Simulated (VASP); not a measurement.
# NaBeH3 in VASP: a series of runs

One slab, NaBeH3, is run at these levels: PBEsol; tasks: single point, molecular dynamics.

Everything below comes from runs of VASP 6.6.1. Logs are shortened: lines on timing, memory, paths and dates and some standing lists are left out, and cuts for length are marked.

**1. Starting point**

The cell holds a slab with vacuum, 10 atoms: a = 3.273 Å, b = 3.264 Å, c = 18.324 Å, α = 90.00°, β = 90.00°, γ = 89.96°.

The cell was built by a generator and needn't be a form met in nature.

**2. Single point, PBEsol**

Input file INCAR:

```
SYSTEM = NaBeH3
PREC = Accurate
ENCUT = 520
EDIFF = 1E-6
ISMEAR = 0
SIGMA = 0.1
LREAL = .FALSE.
LASPH = .TRUE.
NELM = 60
ALGO = Normal
ISIF = 2
LWAVE = .FALSE.
LCHARG = .FALSE.
GGA = PS
NBANDS = 23
```

Input file KPOINTS:

```
Automatic mesh
0
G
  4 4 1
  0 0 0
```

Input file POSCAR:

```
NaBeH3
1.0
    3.2726920000      0.0000000000      0.0000000000
    0.0022710000      3.2642090000      0.0000000000
    0.0000000000      0.0000000000     18.3239250000
Na Be H
2 2 6
Direct
    0.4744408858      0.5227251074      0.1342888601
    0.5035356295      0.5204639164      0.3094607187
    0.9821788347      0.9666161082      0.0513107317
    0.0173564029      0.9911225047      0.2232766179
    0.5326223619      0.9744857024      0.0462867535
    0.4781963817      0.0429445541      0.2142002328
    0.0840040416      0.4833311838      0.0505561445
    0.0234537639      0.5442776489      0.2266955906
    0.9502586608      0.9630483220      0.1449792553
   -0.0346476492      0.0317412274      0.3236279345
```

Potentials or basis: VASP PAW PBE potentials, release 64 (Na_pv, Be, H).

Launch:

```bash
$ cat potpaw_PBE.64/Na_pv/POTCAR potpaw_PBE.64/Be/POTCAR potpaw_PBE.64/H/POTCAR > POTCAR
$ mpirun -np 1 vasp_std > vasp.out
```

OUTCAR:

```text
SYSTEM = NaBeH3
   PREC = Accurate
   ENCUT = 520
   EDIFF = 1E-6
   ISMEAR = 0
   LREAL = .FALSE.
   LASPH = .TRUE.
   NELM = 60
   ISIF = 2
   GGA = PS

 ion  position               nearest neighbor table
   1  0.474  0.523  0.134-
   2  0.504  0.520  0.309-
   3  0.982  0.967  0.051-   5 1.47   7 1.61
   4  0.017  0.991  0.223-   9 1.45   8 1.46   6 1.53
   5  0.533  0.974  0.046-   3 1.47
   6  0.478  0.043  0.214-   4 1.53
   7  0.084  0.483  0.051-   3 1.61
   8  0.023  0.544  0.227-   4 1.46
   9  0.950  0.963  0.145-   4 1.45
  10  0.965  0.032  0.324-

  LATTYP: Found a simple monoclinic cell.
 ALAT       =     3.2642097900
 B/A-ratio  =     5.6135868032
 C/A-ratio  =     1.0025985493
 COS(beta)  =    -0.0006957273

  Lattice vectors:

 A1 = (   0.0022710000,   3.2642090000,   0.0000000000)
 A2 = (   0.0000000000,   0.0000000000, -18.3239250000)
 A3 = (  -3.2726920000,   0.0000000000,   0.0000000000)

Analysis of symmetry for initial positions (statically):
=====================================================================
 Subroutine PRICEL returns:
 Original cell was already a primitive cell.

 Routine SETGRP: Setting up the symmetry group for a
 simple monoclinic supercell.

 Subroutine GETGRP returns: Found  1 space group operations
 (whereof  1 operations were pure point group operations)
 out of a pool of  4 trial point group operations.

The static configuration has the point symmetry C_1 .

Analysis of symmetry for dynamics (positions and initial velocities):
=====================================================================
 Subroutine PRICEL returns:
 Original cell was already a primitive cell.

 Routine SETGRP: Setting up the symmetry group for a
 simple monoclinic supercell.

 Subroutine GETGRP returns: Found  1 space group operations
 (whereof  1 operations were pure point group operations)
 out of a pool of  4 trial point group operations.

The dynamic configuration has the point symmetry C_1 .

 Subroutine INISYM returns: Found  1 space group operations
 (whereof  1 operations are pure point group operations),
 and found     1 'primitive' translations

----------------------------------------------------------------------------------------

                                     Primitive cell

  volume of cell :     195.7499

  direct lattice vectors                    reciprocal lattice vectors
     3.272692000  0.000000000  0.000000000     0.305558849 -0.000212586  0.000000000
     0.002271000  3.264209000  0.000000000     0.000000000  0.306352933  0.000000000
     0.000000000  0.000000000 18.323925000     0.000000000  0.000000000  0.054573461

  length of vectors
     3.272692000  3.264209790 18.323925000     0.305558923  0.306352933  0.054573461

  position of ions in fractional coordinates (direct lattice)
     0.474440886  0.522725107  0.134288860
     0.503535629  0.520463916  0.309460719
     0.982178835  0.966616108  0.051310732
     0.017356403  0.991122505  0.223276618
     0.532622362  0.974485702  0.046286753
     0.478196382  0.042944554  0.214200233
     0.084004042  0.483331184  0.050556144
     0.023453764  0.544277649  0.226695591
     0.950258661  0.963048322  0.144979255
     0.965352351  0.031741227  0.323627935

  ion indices of the primitive-cell ions
   primitive index   ion index
                 1           1
                 2           2
                 3           3
                 4           4
                 5           5
                 6           6
                 7           7
                 8           8
                 9           9
                10          10

----------------------------------------------------------------------------------------

 KPOINTS: Automatic mesh

Automatic generation of k-mesh.
 Grid dimensions read from file:
 generate k-points for:    4    4    1

 Generating k-lattice:

  Cartesian coordinates                     Fractional coordinates (reciprocal lattice)
     0.076389712 -0.000053146  0.000000000     0.250000000 -0.000000000  0.000000000
     0.000000000  0.076588233  0.000000000     0.000000000  0.250000000  0.000000000
     0.000000000  0.000000000  0.054573461     0.000000000  0.000000000  1.000000000

  Length of vectors
     0.076389731  0.076588233  0.054573461

  Shift w.r.t. Gamma in fractional coordinates (k-lattice)
     0.000000000  0.000000000  0.000000000

 Subroutine IBZKPT returns following result:
 ===========================================

 Found     10 irreducible k-points:

 Following reciprocal coordinates:
            Coordinates               Weight
  0.000000  0.000000  0.000000      1.000000
  0.250000 -0.000000  0.000000      2.000000
  0.500000 -0.000000  0.000000      1.000000
  0.000000  0.250000  0.000000      2.000000
  0.250000  0.250000  0.000000      2.000000
  0.500000  0.250000  0.000000      2.000000
 -0.250000  0.250000  0.000000      2.000000
  0.000000  0.500000  0.000000      1.000000
  0.250000  0.500000  0.000000      2.000000
  0.500000  0.500000  0.000000      1.000000
   k-points           NKPTS =     10   k-points in BZ     NKDIM =     10   number of bands    NBANDS=     23
   number of dos      NEDOS =    301   number of ions     NIONS =     10
   total plane-waves  NPLWV =  80640
   dimension x,y,z NGX =    24 NGY =   24 NGZ =  140
   dimension x,y,z NGXF=    48 NGYF=   48 NGZF=  280
   ions per type =               2   2   6
   NGX,Y,Z   is equivalent  to a cutoff of  12.19, 12.22, 12.70 a.u.
   NGXF,Y,Z  is equivalent  to a cutoff of  24.38, 24.45, 25.40 a.u.
 SYSTEM =  NaBeH3
   PREC   = accura    normal or accurate (medium, high low for compatibility)
   ISTART =      0    job   : 0-new  1-cont  2-samecut
   ICHARG =      2    charge: 1-file 2-atom 10-const
   ISPIN  =      1    spin polarized calculation?
   LNONCOLLINEAR =      F non collinear calculations
   LSORBIT =      F    spin-orbit coupling
   LASPH  =      T    aspherical Exc in radial PAW
   ENCUT  =  520.0 eV  38.22 Ry    6.18 a.u.   6.09  6.07 34.07*2*pi/ulx,y,z
   NELM   =     60;   NELMIN=  2; NELMDL= -5     # of ELM steps
   EDIFF  = 0.1E-05   stopping-criterion for ELM
   LREAL  =      F    real-space projection
   EDIFFG = 0.1E-04   stopping-criterion for IOM
   NSW    =      0    number of steps for IOM
   IBRION =     -1    ionic relax: 0-MD 1-quasi-New 2-CG
   NFREE  =      0    steps in history (QN), initial steepest desc. (CG)
   ISIF   =      2    stress and relaxation
   ISYM   =      2    0-nonsym 1-usesym 2-fastsym
   POTIM  = 0.5000    time-step for ionic-motion
   TEBEG  =    0.0;   TEEND  =   0.0 temperature during run
   PSTRESS=    0.0 pullay stress
   NELECT =      24.0000    total number of electrons
   NUPDOWN=      -1.0000    fix difference up-down
   EMIN   =  10.00;   EMAX   =-10.00  energy-range for DOS
   EFERMI =   0.00;   METHOD = LEGACY
   ISMEAR =     0;   SIGMA  =   0.10  broadening in eV -4-tet -1-fermi 0-gaus
   EFERMI_NEDOS =   21; number of points for ismear=-14 and -15
   IALGO  =     38    algorithm
   IMIX   =      4    mixing-type and parameters
     AMIX     =   0.40;   BMIX     =  1.00
     AMIX_MAG =   1.60;   BMIX_MAG =  1.00
  volume/ion in A,a.u.               =      19.57       132.10
  Fermi-wavevector in a.u.,A,eV,Ry     =   0.813289  1.536893  8.999416  0.661438
  Thomas-Fermi vector in A             =   1.922987
   LORBIT       =      0    0 simple, 1 ext, 2 COOP (PROOUT), +10 PAW based schemes
   GGA     = PS    functional components
   LHFCALC =     F    Hartree Fock is set to
   AEXX    =    0.0000 exact exchange contribution
   IVDW    =     0    specifies the selected vdW correction
   LEPSILON=     F    determine dielectric tensor
   LRPA    =     F    only Hartree local field effects (RPA)
 non-spin polarized calculation
 Gauss-broadening in eV      SIGMA  =   0.10
  energy-cutoff  :      520.00
  volume of cell :      195.75
 maximum number of plane-waves:      5296
   NGX = 13   NGY = 13   NGZ = 69

 number of electron      23.9999986 magnetization

 Free energy of the ion-electron system (eV)
  ---------------------------------------------------
  ext. energy  EPLUGINS =         0.00000000
  ---------------------------------------------------
  free energy    TOTEN  =       -30.02018608 eV

  energy without entropy =      -30.02018608  energy(sigma->0) =      -30.02018608

 E-fermi :  -0.6310     XC(G=0):  -4.2769

 val. band max:       -1.1059096311   @ k =   0.0000   0.0000   0.0000
 cond. band min:       0.1188463858   @ k =   0.5000   0.5000   0.0000
 fundamental gap:      1.2247560169
 Fermi energy:        -0.6309816519

 k-point     1 :       0.0000    0.0000    0.0000
  band No.  band energies     occupation
      1     -24.8356      2.00000
      2     -24.7321      2.00000
      3     -24.7287      2.00000
      4     -24.6876      2.00000
      5     -24.6500      2.00000
      6     -24.6469      2.00000
[... 15 lines left out ...]
     22       6.7321      0.00000
     23       6.9831      0.00000

 k-point     2 :       0.2500   -0.0000    0.0000
  band No.  band energies     occupation
      1     -24.8291      2.00000
      2     -24.7725      2.00000
      3     -24.7281      2.00000
      4     -24.7005      2.00000
      5     -24.6802      2.00000
      6     -24.6424      2.00000
[... 15 lines left out ...]
     22       6.0716      0.00000
     23       6.8443      0.00000
[... 180 lines left out ...]
     22       6.3516      0.00000
     23       6.6456      0.00000

 k-point    10 :       0.5000    0.5000    0.0000
  band No.  band energies     occupation
      1     -24.8113      2.00000
      2     -24.8029      2.00000
      3     -24.7992      2.00000
      4     -24.7298      2.00000
      5     -24.7282      2.00000
      6     -24.6588      2.00000
[... 15 lines left out ...]
     22       6.9997      0.00000
     23       8.1057      0.00000

------------------------ aborting loop because EDIFF is reached ----------------------------------------

  FORCE on cell =-STRESS in cart. coord.  units (eV):
  Direction    XX          YY          ZZ          XY          YZ          ZX
  --------------------------------------------------------------------------------------
  -------------------------------------------------------------------------------------
  Total        1.2942007      0.5847738      1.2746792     -0.0611221     -0.8675684      0.9714704
  in kB       10.5927964      4.7862668     10.4330161     -0.5002734     -7.1008884      7.9513079
  external PRESSURE =       8.6040264 kB  Pullay stress =       0.0000000 kB

 VOLUME and BASIS-vectors are now :
 -----------------------------------------------------------------------------
  energy-cutoff  :      520.00
  volume of cell :      195.75
      direct lattice vectors                 reciprocal lattice vectors
     3.272692000  0.000000000  0.000000000     0.305558849 -0.000212586  0.000000000
     0.002271000  3.264209000  0.000000000     0.000000000  0.306352933  0.000000000
     0.000000000  0.000000000 18.323925000     0.000000000  0.000000000  0.054573461

 POSITION                                       TOTAL-FORCE (eV/Angst)
 -----------------------------------------------------------------------------------
      1.55389      1.70628      2.46070         0.444733     -0.424582      0.215008
      1.64910      1.69890      5.67053        -0.082399     -0.001669      0.448655
      3.21656      3.15524      0.94021         0.313516      0.184385      0.990426
      0.05905      3.23523      4.09130        -0.185166      0.506649      0.952164
      1.74532      3.18093      0.84815        -0.122987      0.144460     -0.375612
      1.56509      0.14018      3.92499         0.123974     -0.147420      0.584074
      0.27602      1.57769      0.92639        -0.760514     -0.057700     -0.519263
      0.07799      1.77664      4.15395        -0.337330     -0.497604     -0.053452
      3.11209      3.14359      2.65659         0.325363      0.373776     -1.670980
      3.15937      0.10361      5.93013         0.280810     -0.080296     -0.571019
 -----------------------------------------------------------------------------------
    total drift:                               -0.000075      0.000317     -0.000247

  FREE ENERGIE OF THE ION-ELECTRON SYSTEM (eV)
  ---------------------------------------------------
  free  energy   TOTEN  =       -30.0201860810 eV

  energy  without entropy=      -30.0201860810  energy(sigma->0) =      -30.02018608
```

Wall time 26 s (1 thread of Intel Xeon 6975P-C (Granite Rapids), shared host); peak memory 0.28 GiB.

What came out:

```yaml
Free_energy: -30.0202 eV
Largest_force: 1.743 eV/Å
Band_gap_on_the_k_mesh: 1.22 eV, indirect (least direct gap 1.78 eV)
```

Forces on the atoms (eV/Å):
```
Na   0.445 -0.425  0.215
Na  -0.082 -0.002  0.449
Be   0.314  0.184  0.990
Be  -0.185  0.507  0.952
H   -0.123  0.144 -0.376
H    0.124 -0.147  0.584
H   -0.761 -0.058 -0.519
H   -0.337 -0.498 -0.053
H    0.325  0.374 -1.671
H    0.281 -0.080 -0.571
```

Caveat: the k mesh is coarse (spacing up to 0.48 Å⁻¹), so the values aren't converged; the PAW data sets were made with another functional, which shifts forces and pressure a little. PBEsol gaps usually lie below the measured ones, often by a third to a half.

**3. Single point, PBEsol**

Input file INCAR:

```
PREC = Accurate
ENCUT = 520
EDIFF = 1E-7
ISMEAR = 0
SIGMA = 0.1
LREAL = F
LASPH = T
NELM = 80
ALGO = Normal
ISIF = 2
LWAVE = F
LCHARG = F
GGA = PS
NBANDS = 23
```

Input file KPOINTS:

```
regular mesh
0
Gamma
  4 4 1
```

Input file POSCAR:

```
NaBeH3
1.0
    3.2726920000      0.0000000000      0.0000000000
    0.0022710000      3.2642090000      0.0000000000
    0.0000000000      0.0000000000     18.3239250000
Na Be H
2 2 6
Direct
    0.4769084641      0.5220100796      0.1334383327
    0.5085178123      0.5230400382      0.3093054026
    0.9722383763      0.9648806189      0.0534044971
    0.0168212049      0.9807913648      0.2209230282
    0.5454160510      0.9921855494      0.0485150971
    0.4708344020      0.0682603350      0.2124075491
    0.1116565127      0.4643875438      0.0539521418
   -0.0042221712      0.5842649781      0.2251544361
    0.9295072593      0.9859218573      0.1506474186
   -0.0692874249      0.0415681104      0.3319696517
```

Potentials or basis: VASP PAW PBE potentials, release 64 (Na_pv, Be, H).

Launch:

```bash
$ cat potpaw_PBE.64/Na_pv/POTCAR potpaw_PBE.64/Be/POTCAR potpaw_PBE.64/H/POTCAR > POTCAR
$ mpirun -np 1 vasp_std > vasp.out
```

Wall time 28 s (1 thread of Intel Xeon 6975P-C (Granite Rapids), shared host); peak memory 0.27 GiB.

The run converged. Its results:

| Quantity | Value |
| --- | --- |
| Free energy | -29.2119 eV |
| Largest force | 3.167 eV/Å |
| Band gap on the k mesh | 1.37 eV, indirect (least direct gap 2.09 eV) |

Forces on the atoms (eV/Å):
```
Na   0.538 -0.250  0.680
Na  -0.323  0.064  0.611
Be   0.886  0.248  1.047
Be   0.115  1.848  1.946
H   -0.465 -0.098 -0.457
H   -0.106 -0.314  0.696
H   -1.205  0.260 -0.759
H   -0.126 -1.918  0.167
H    0.183  0.255 -3.151
H    0.502 -0.094 -0.779
```

Levels at points of the mesh, in eV from the valence-band top:
```tsv
k point	band 8	band 9	band 10	band 11	band 12	band 13	band 14	band 15	band 16	band 17
(0.00, 0.00, 0.00)	-7.30	-4.16	-1.50	-0.37	0.00	2.09	3.72	4.26	4.37	4.59
(0.50, 0.00, 0.00)	-5.79	-4.90	-4.59	-2.65	-0.24	3.60	3.81	4.92	5.40	5.77
(0.00, 0.50, 0.00)	-5.49	-4.83	-4.67	-2.57	-0.23	3.84	4.02	4.34	5.38	5.51
(0.50, 0.50, 0.00)	-4.49	-4.27	-3.94	-3.77	-1.25	1.37	3.42	4.05	4.44	5.49
```

Caveat: the k mesh is coarse (spacing up to 0.48 Å⁻¹), so the values aren't converged; the PAW data sets were made with another functional, which shifts forces and pressure a little.

(Part 1 of 2 ends here.)
